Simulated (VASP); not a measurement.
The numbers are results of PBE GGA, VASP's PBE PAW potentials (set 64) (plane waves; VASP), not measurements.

The input files of a VASP run:

File POSCAR:
```
Sn
1.0
  0.0000000000   2.8757104520   2.8757104520
  2.8757104520   0.0000000000   2.8757104520
  2.8757104520   2.8757104520   0.0000000000
Sn
2
direct
  0.0000000000   0.0000000000   0.0000000000
  0.2500000000   0.2500000000   0.2500000000
```

### INCAR
```
# general
SYSTEM   =  Sn
PREC     =  Accurate
ENCUT    =  500
LREAL    =  .False.
LASPH    =  .True.

# electronic loop
EDIFF    =  1E-6
NELM     =  100
ALGO     =  Normal
LMAXMIX  =  4

# smearing
ISMEAR   =  1
SIGMA    =  0.1

# functional
GGA      =  PE

# ions
IBRION   =  2
NSW      =  40
ISIF     =  3
EDIFFG   =  -0.02
PSTRESS  =  450

# output
LWAVE    =  .False.
LCHARG   =  .False.
```

**KPOINTS**
```
Automatic mesh
0
Gamma
11 11 11
0 0 0
```

POTCAR, in this order: Sn_d (PBE.64 set). Program: vasp_std.

The resulting files:

**OSZICAR**
```
       N       E                     dE             d eps       ncg     rms          rms(c)
DAV:   1     0.212142282675E+03    0.21214E+03   -0.14988E+04  2026   0.252E+03
DAV:   2     0.135861205060E+02   -0.19856E+03   -0.19612E+03  2024   0.461E+02
DAV:   3    -0.491645696848E+01   -0.18503E+02   -0.18364E+02  2260   0.146E+02
DAV:   4    -0.547279832434E+01   -0.55634E+00   -0.55574E+00  2312   0.272E+01
DAV:   5    -0.549296750940E+01   -0.20169E-01   -0.20168E-01  2702   0.482E+00    0.549E+00
DAV:   6    -0.535046936085E+01    0.14250E+00   -0.52860E-02  2300   0.252E+00    0.323E+00
DAV:   7    -0.528046786616E+01    0.70001E-01   -0.10570E-01  2788   0.320E+00    0.218E-01
DAV:   8    -0.528242907219E+01   -0.19612E-02   -0.66240E-03  2166   0.841E-01    0.430E-02
DAV:   9    -0.528249692391E+01   -0.67852E-04   -0.21952E-04  2918   0.181E-01    0.194E-02
DAV:  10    -0.528249594902E+01    0.97488E-06   -0.12679E-05  2284   0.420E-02    0.983E-03
DAV:  11    -0.528249556931E+01    0.37972E-06   -0.37720E-06  1734   0.124E-02
   1 F= 0.80763028E+01 E0= 0.80762948E+01  d E =0.807630E+01
```

**OUTCAR**
```
------------------------ aborting loop because EDIFF is reached ----------------------------------------
  FORCE on cell =-STRESS in cart. coord.  units (eV):
  Direction    XX          YY          ZZ          XY          YZ          ZX
  --------------------------------------------------------------------------------------
  Total       13.3455762     13.3455762     13.3455762      0.0000000     -0.0000000      0.0000000
  in kB      449.5546039    449.5546039    449.5546039      0.0000000     -0.0000000      0.0000000
  external PRESSURE =      -0.4453961 kB  Pullay stress =     450.0000000 kB
  volume of cell :       47.56
      direct lattice vectors                 reciprocal lattice vectors
     0.000000000  2.875710452  2.875710452    -0.173870078  0.173870078  0.173870078
     2.875710452  0.000000000  2.875710452     0.173870078 -0.173870078  0.173870078
     2.875710452  2.875710452  0.000000000     0.173870078  0.173870078 -0.173870078
 POSITION                                       TOTAL-FORCE (eV/Angst)
 -----------------------------------------------------------------------------------
      0.00000      0.00000      0.00000        -0.000000     -0.000000     -0.000000
      1.43786      1.43786      1.43786         0.000000      0.000000      0.000000
 -----------------------------------------------------------------------------------
    total drift:                                0.000000     -0.000000      0.000000
  FREE ENERGIE OF THE ION-ELECTRON SYSTEM (eV)
  ---------------------------------------------------
  free  energy   TOTEN  =        -5.2824955693 eV

  energy  without entropy=       -5.2825196271  energy(sigma->0) =       -5.28250359
  enthalpy is  TOTEN    =         8.0763027956 eV   P V=       13.3587983650

 reached required accuracy - stopping structural energy minimisation
```
(Selected blocks of OUTCAR.)

OUTCAR:
```
 val. band max:       10.2564732225   @ k =  -0.0909   0.0909   0.0000

 cond. band min:      10.4375471573   @ k =   0.3636   0.3636   0.0000


 Fermi energy:        10.4100666088

 k-point     1 :       0.0000    0.0000    0.0000
  band No.  band energies     occupation
      1     -12.5816      2.00000
      2     -12.5816      2.00000
      3     -12.5816      2.00000
      4     -12.4580      2.00000
      5     -12.4580      2.00000
      6     -11.6929      2.00000
      7     -11.6929      2.00000
      8     -11.6929      2.00000
      9     -11.5898      2.00000
     10     -11.5898      2.00000
     11      -3.2573      2.00000
     12      10.5336     -0.07088
     13      10.5336     -0.07088
     14      10.5336     -0.07088
     15      12.4672      0.00000
     16      12.4672      0.00000
     17      12.4672      0.00000
     18      12.5057      0.00000

 k-point     2 :       0.0909    0.0000    0.0000
  band No.  band energies     occupation
      1     -12.6004      2.00000
      2     -12.6004      2.00000
      3     -12.5777      2.00000
      4     -12.4319      2.00000
      5     -12.4319      2.00000
      6     -11.7106      2.00000
      7     -11.7106      2.00000
      8     -11.7001      2.00000
      9     -11.5758      2.00000
     10     -11.5758      2.00000
     11      -3.1415      2.00000
     12       9.0744      2.00000
     13      10.2189      2.02105
     14      10.2189      2.02105
     15      12.2842     -0.00000
     16      12.8321      0.00000
     17      12.8321      0.00000
     18      13.7839      0.00000

 k-point     3 :       0.1818    0.0000    0.0000
  band No.  band energies     occupation
      1     -12.6303      2.00000
      2     -12.6303      2.00000
      3     -12.5673      2.00000
      4     -12.3839      2.00000
      5     -12.3839      2.00000
      6     -11.7428      2.00000
      7     -11.7428      2.00000
      8     -11.7193      2.00000
      9     -11.5523      2.00000
...
```

Unless said otherwise, spin-orbit coupling is left out, though it shifts the bands of the heavy elements here.

The compound is Sn in the diamond structure, grey tin, stable below 13 °C at ambient pressure. It was relaxed first under an external pressure of 45 GPa, where real tin has long left this structure: the cell is hypothetical, and symmetry holds it in the diamond form. It is a metal here, with valence states at Γ above the Fermi energy, so the printed band edges don't mark a gap.
